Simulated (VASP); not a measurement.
Computed with r2SCAN meta-GGA, VASP's PBE PAW potentials (set 64) (plane waves; VASP).

VASP input:

### INCAR
```
SYSTEM=Sb
PREC=Accurate; ENCUT=500; LREAL=.FALSE.
LASPH=.TRUE.
EDIFF=1E-6; NELM=100; ALGO=Normal
LMAXMIX=4; LMIXTAU=.TRUE.
ISMEAR=1; SIGMA=0.1
METAGGA=R2SCAN
IBRION=2; NSW=40; ISIF=3
EDIFFG=-0.02; PSTRESS=200
LWAVE=.FALSE.; LCHARG=.FALSE.
```

File POSCAR:
```
Sb
1
    3.5333881759    -2.0392180821    -0.0699970613
    3.5333881759     2.0392180821    -0.0699970613
    2.4229132082    -0.0000000000     3.2829288409
Sb
2
Direct
  0.2505670439   0.2505670439   0.2505670470
  0.7494329561   0.7494329561   0.7494329530
```

KPOINTS:
```
Automatic mesh
0
Gamma
11 11 11
0 0 0
```

POTCAR, in this order: Sb (PBE.64 set). Program: vasp_std.

What VASP printed:

**OUTCAR**
```
 ion  position               nearest neighbor table
   1  0.251  0.251  0.251-   2 2.88   2 2.88   2 2.88   2 2.89   2 2.89   2 2.89
   2  0.749  0.749  0.749-   1 2.88   1 2.88   1 2.88   1 2.89   1 2.89   1 2.89
  LATTYP: Found a trigonal (rhomboedric) cell.
 ALAT       =     4.0802134719
 COS(alpha) =     0.5004342509
 Subroutine PRICEL returns:
 Original cell was already a primitive cell.
 Subroutine GETGRP returns: Found 12 space group operations
The static configuration has the point symmetry D_3d.
The dynamic configuration has the point symmetry D_3d.
 Subroutine INISYM returns: Found 12 space group operations
 Subroutine IBZKPT returns following result:
 Found    146 irreducible k-points:

 Following reciprocal coordinates:
            Coordinates               Weight
  0.000000  0.000000  0.000000      1.000000
  0.090909  0.000000 -0.000000      6.000000
  0.181818  0.000000 -0.000000      6.000000
  0.272727 -0.000000 -0.000000      6.000000
  0.363636  0.000000  0.000000      6.000000
  0.454545  0.000000  0.000000      6.000000
  0.090909  0.090909 -0.000000      6.000000
  0.181818  0.090909  0.000000     12.000000
...
```

File OSZICAR:
```
       N       E                     dE             d eps       ncg     rms          rms(c)
DAV:   1    -0.182423663786E+01   -0.18242E+01   -0.39529E+03  2628   0.913E+02
DAV:   2    -0.501018760921E+02   -0.48278E+02   -0.47215E+02  3648   0.137E+02
DAV:   3    -0.516696136951E+02   -0.15677E+01   -0.15339E+01  3298   0.296E+01
DAV:   4    -0.516822580697E+02   -0.12644E-01   -0.12619E-01  3386   0.289E+00
DAV:   5    -0.516823343733E+02   -0.76304E-04   -0.76290E-04  3268   0.223E-01    0.352E+00
DAV:   6    -0.506441589991E+02    0.10382E+01   -0.26022E-01  2724   0.418E+00    0.262E+00
DAV:   7    -0.513613656198E+02   -0.71721E+00   -0.24254E-01  2653   0.475E+00    0.149E+00
DAV:   8    -0.507271365741E+02    0.63423E+00   -0.22215E-01  2647   0.467E+00    0.220E-01
DAV:   9    -0.507182741558E+02    0.88624E-02   -0.37067E-03  2958   0.574E-01    0.328E-01
DAV:  10    -0.507182191999E+02    0.54956E-04   -0.27172E-05  3396   0.560E-02    0.331E-01
DAV:  11    -0.507196052756E+02   -0.13861E-02   -0.14951E-04  2743   0.106E-01    0.249E-01
DAV:  12    -0.507284783939E+02   -0.88731E-02   -0.46448E-03  2666   0.662E-01    0.183E-01
DAV:  13    -0.507285942768E+02   -0.11588E-03   -0.63749E-05  3073   0.761E-02    0.157E-01
DAV:  14    -0.507286054724E+02   -0.11196E-04   -0.86495E-06  2704   0.338E-02    0.927E-02
DAV:  15    -0.507287835509E+02   -0.17808E-03   -0.69082E-05  2658   0.760E-02    0.622E-02
DAV:  16    -0.507288062942E+02   -0.22743E-04   -0.22010E-06  2744   0.170E-02    0.508E-02
DAV:  17    -0.507288528236E+02   -0.46529E-04   -0.23616E-05  2667   0.497E-02    0.103E-02
DAV:  18    -0.507288533753E+02   -0.55175E-06   -0.82611E-07  1539   0.111E-02
   1 F= -.44736884E+02 E0= -.44736315E+02  d E =-.447369E+02
```

File OUTCAR:
```
------------------------ aborting loop because EDIFF is reached ----------------------------------------
  FORCE on cell =-STRESS in cart. coord.  units (eV):
  Direction    XX          YY          ZZ          XY          YZ          ZX
  --------------------------------------------------------------------------------------
  Total        5.9639533      5.9626672      5.9628195      0.0000000      0.0000000      0.0004143
  in kB      199.0648834    199.0219571    199.0270388      0.0000000      0.0000000      0.0138289
  external PRESSURE =      -0.9620402 kB  Pullay stress =     200.0000000 kB
  volume of cell :       48.00
      direct lattice vectors                 reciprocal lattice vectors
     3.533388176 -2.039218082 -0.069997061     0.139468131 -0.245192020 -0.102932227
     3.533388176  2.039218082 -0.069997061     0.139468131  0.245192020 -0.102932227
     2.422913208  0.000000000  3.282928841     0.005947348  0.000000000  0.300216709
 POSITION                                       TOTAL-FORCE (eV/Angst)
 -----------------------------------------------------------------------------------
      2.37780      0.00000      0.78752        -0.009360      0.000000     -0.003100
      7.11189      0.00000      2.35542         0.009360      0.000000      0.003100
 -----------------------------------------------------------------------------------
    total drift:                               -0.000000     -0.000000      0.000000
  FREE ENERGIE OF THE ION-ELECTRON SYSTEM (eV)
  ---------------------------------------------------
  free  energy   TOTEN  =       -50.7288533753 eV

  energy  without entropy=      -50.7271456251  energy(sigma->0) =      -50.72828413
  enthalpy is  TOTEN    =       -44.7368841578 eV   P V=        5.9919692175

 reached required accuracy - stopping structural energy minimisation
```
(Selected blocks of OUTCAR.)

The crystal is antimony, started in the A7 structure. At this pressure the cell has become almost simple cubic, with six neighbours at 2.88 to 2.89 Å. Real antimony takes a different, host-guest structure at such pressures, which this cell can't reach. It was relaxed first under an external pressure of 20 GPa.
